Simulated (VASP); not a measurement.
Output of a VASP run:

**OSZICAR**
```
       N       E                     dE             d eps       ncg     rms          rms(c)
DAV:   1     0.135363071804E+03    0.13536E+03   -0.15499E+04  1392   0.965E+02
DAV:   2    -0.661771368801E+02   -0.20154E+03   -0.19016E+03  1670   0.297E+02
DAV:   3    -0.809541825072E+02   -0.14777E+02   -0.14185E+02  1880   0.632E+01
DAV:   4    -0.813415251486E+02   -0.38734E+00   -0.38513E+00  1787   0.108E+01
DAV:   5    -0.813523793481E+02   -0.10854E-01   -0.10840E-01  1851   0.156E+00    0.574E+01
DAV:   6    -0.781849298650E+02    0.31674E+01   -0.13756E+01  2137   0.184E+01    0.202E+01
DAV:   7    -0.776562087116E+02    0.52872E+00   -0.97542E-01  1586   0.538E+00    0.107E+01
DAV:   8    -0.775762547311E+02    0.79954E-01   -0.21824E-01  1763   0.231E+00    0.862E-01
DAV:   9    -0.775716506224E+02    0.46041E-02   -0.34093E-02  1704   0.953E-01    0.507E-01
DAV:  10    -0.775712203623E+02    0.43026E-03   -0.27937E-03  1742   0.315E-01    0.117E-01
DAV:  11    -0.775712007274E+02    0.19635E-04   -0.14942E-04  1706   0.755E-02    0.318E-02
DAV:  12    -0.775711979739E+02    0.27535E-05   -0.14488E-05  1811   0.222E-02    0.108E-02
DAV:  13    -0.775711979453E+02    0.28632E-07   -0.12506E-06  1011   0.750E-03
   1 F= -.77571198E+02 E0= -.77571198E+02  d E =-.105881E-31
```

### OUTCAR
```
------------------------ aborting loop because EDIFF is reached ----------------------------------------
  FORCE on cell =-STRESS in cart. coord.  units (eV):
  Direction    XX          YY          ZZ          XY          YZ          ZX
  --------------------------------------------------------------------------------------
  Total       -4.7249992     -4.7249992     -4.7249992      0.0000000      0.0000000      0.0000000
  in kB      -69.9282957    -69.9282957    -69.9282957      0.0000000      0.0000000      0.0000000
  external PRESSURE =     -69.9282957 kB  Pullay stress =       0.0000000 kB
  volume of cell :      108.26
      direct lattice vectors                 reciprocal lattice vectors
     4.765990000  0.000000000  0.000000000     0.209819995  0.000000000  0.000000000
     0.000000000  4.765990000  0.000000000     0.000000000  0.209819995  0.000000000
     0.000000000  0.000000000  4.765990000     0.000000000  0.000000000  0.209819995
 POSITION                                       TOTAL-FORCE (eV/Angst)
 -----------------------------------------------------------------------------------
      0.78524      1.59775      3.16824         0.012213     -0.012213      0.012213
      1.59775      3.16824      0.78524        -0.012213      0.012213      0.012213
      3.16824      0.78524      1.59775         0.012213      0.012213     -0.012213
      3.98075      3.98075      3.98075        -0.012213     -0.012213     -0.012213
      4.18058      2.96840      1.79759         0.026848     -0.026848      0.026848
      2.96840      1.79759      4.18058        -0.026848      0.026848      0.026848
      1.79759      4.18058      2.96840         0.026848      0.026848     -0.026848
      0.58541      0.58541      0.58541        -0.026848     -0.026848     -0.026848
 -----------------------------------------------------------------------------------
    total drift:                               -0.000000      0.000000      0.000000
  FREE ENERGIE OF THE ION-ELECTRON SYSTEM (eV)
  ---------------------------------------------------
  free  energy   TOTEN  =       -77.5711979453 eV

  energy  without entropy=      -77.5711979453  energy(sigma->0) =      -77.57119795
```
(Selected blocks of OUTCAR.)

File POSCAR:
```
SiOs
1
    4.7659900000     0.0000000000     0.0000000000
    0.0000000000     4.7659900000     0.0000000000
    0.0000000000     0.0000000000     4.7659900000
Si Os
4 4
Direct
  0.1647600000   0.3352400000   0.6647600000
  0.3352400000   0.6647600000   0.1647600000
  0.6647600000   0.1647600000   0.3352400000
  0.8352400000   0.8352400000   0.8352400000
  0.8771700000   0.6228300000   0.3771700000
  0.6228300000   0.3771700000   0.8771700000
  0.3771700000   0.8771700000   0.6228300000
  0.1228300000   0.1228300000   0.1228300000
```

Reconstruct the remaining input files.

One answer among several that fit: the input of the run itself, LDA (Ceperley-Alder, Perdew-Zunger), plane waves, VASP's LDA PAW potentials (set 64).

**INCAR**
```
SYSTEM = SiOs
PREC = Accurate
ENCUT = 300
EDIFF = 1E-6
NELM = 100
ALGO = Normal
LREAL = .FALSE.
LASPH = .TRUE.
ISMEAR = 0
SIGMA = 0.01
LMAXMIX = 6
LWAVE = .FALSE.
LCHARG = .FALSE.
ISIF = 2
```

### KPOINTS
```
Automatic mesh
0
Gamma
6 6 6
0 0 0
```

POTCAR, in this order: Si Os (LDA.64 set). Program: vasp_std.

At this cut-off the stress carries a Pulay error, which pulls relaxed volumes low.

The structure comes from a computed database's SiOs entry; how it stands against other phases isn't given here. The cell was not relaxed at this level.
